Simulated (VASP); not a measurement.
Given:

```
CELL_PARAMETERS angstrom
     -1.37335     1.37335     1.37335
      1.37335    -1.37335     1.37335
      1.37335     1.37335    -1.37335
ATOMIC_POSITIONS crystal
  Mn 0.00000 0.00000 0.00000
```
Starting moments (μB, in the order of the record's atoms Mn): -0.4.

Computed with PBEsol GGA, VASP's PBE PAW potentials (set 64) (plane waves; VASP). Run with 400 eV cut-off, Gaussian smearing of 0.050 eV, potentials Mn_pv.

Task: What does the run give for the cell moment, band gap (along the path) with the smallest direct gap where there is one?

Result: 
| Quantity | Result |
|---|---|
| band gap (along the path) | none (metal, semimetal or under 0.01 eV) |
| cell moment | -0.67 μB |

The structure comes from a measured Mn entry (Im-3m) of the Crystallography Open Database, whose conditions weren't checked. It was relaxed first, which changed the volume by -29 %.
